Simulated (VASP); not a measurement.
LaN in VASP 6.6.1, single-point calculation

INCAR

```
ISMEAR = -1
SIGMA = 0.02
LASPH = .TRUE.
NELM = 59
LCHARG = .FALSE.
PREC = High
EDIFF = 1E-7
NSW = 0
LREAL = .FALSE.
ENCUT = 800
IBRION = -1
GGA = PE
ISIF = 2
NBANDS = 15
LWAVE = .FALSE.
```

KPOINTS

```
KPOINTS created by Atomic Simulation Environment
0
Gamma
8 8 8
0 0 0
```

POSCAR

```
La N
 1.0000000000000000
     0.0403059697000000    2.8132653941000001    2.8132653941000001
     2.8132653941000001    0.0403059697000000    2.8132653941000001
     2.8132653941000001    2.8132653941000001    0.0403059697000000
 La  N
   1   1
Cartesian
  0.0054364648083293  0.0054364648083293  0.0054364648083293
  1.4112727246666712  1.4112727246666712  1.4112727246666712
```

The recommended PBE PAW datasets give the neutral cell 16 valence electrons.

Command

```
mpirun -np 1 vasp_std
```

How does this run end, and what does it give?

It converged. Results: gap between bands v and c on the k mesh 1.20 eV; least direct gap on the k mesh 2.27 eV; pressure 1.2 GPa. Band v is the last that the valence electrons fill when counted band by band, and c is the next.

OSZICAR

```
N       E                     dE             d eps       ncg     rms          rms(c)
DAV:   1     0.162541106216E+03    0.16254E+03   -0.78910E+03  2006   0.209E+03
DAV:   2     0.701922644738E+01   -0.15552E+03   -0.13549E+03  2524   0.243E+02
DAV:   3    -0.183458962308E+02   -0.25365E+02   -0.24182E+02  2717   0.147E+02
DAV:   4    -0.193582703956E+02   -0.10124E+01   -0.10042E+01  3333   0.253E+01
DAV:   5    -0.194205446632E+02   -0.62274E-01   -0.62252E-01  2822   0.648E+00    0.107E+01
DAV:   6    -0.160644327444E+02    0.33561E+01   -0.31854E+01  3396   0.344E+01    0.589E+00
DAV:   7    -0.157764407467E+02    0.28799E+00   -0.28370E+00  3397   0.145E+01    0.262E+00
DAV:   8    -0.157725493164E+02    0.38914E-02   -0.44025E-01  3637   0.600E+00    0.994E-01
DAV:   9    -0.157600069138E+02    0.12542E-01   -0.83648E-02  3598   0.220E+00    0.449E-01
DAV:  10    -0.157608868286E+02   -0.87991E-03   -0.57704E-03  3373   0.932E-01    0.109E-01
DAV:  11    -0.157610811557E+02   -0.19433E-03   -0.11602E-03  2765   0.217E-01    0.609E-02
DAV:  12    -0.157611231782E+02   -0.42022E-04   -0.11551E-04  3332   0.115E-01    0.113E-02
DAV:  13    -0.157611331453E+02   -0.99671E-05   -0.36709E-05  3430   0.674E-02    0.101E-02
DAV:  14    -0.157611337426E+02   -0.59737E-06   -0.26180E-06  3197   0.169E-02    0.367E-03
DAV:  15    -0.157611337401E+02    0.25152E-08   -0.96158E-07  3688   0.839E-03
   1 F= -.15761134E+02 E0= -.15761134E+02  d E =-.300539E-10
```

On sound settings PBE gives a gap of 1.20 eV on its mesh and a pressure of 1.1 GPa for the intended cell.

Time and hardware: the VASP run behind this (2 atoms in its input) needed 45 s of wall time on one MPI rank of Intel Xeon 6975P-C. The host was shared with other jobs, which can slow a run.
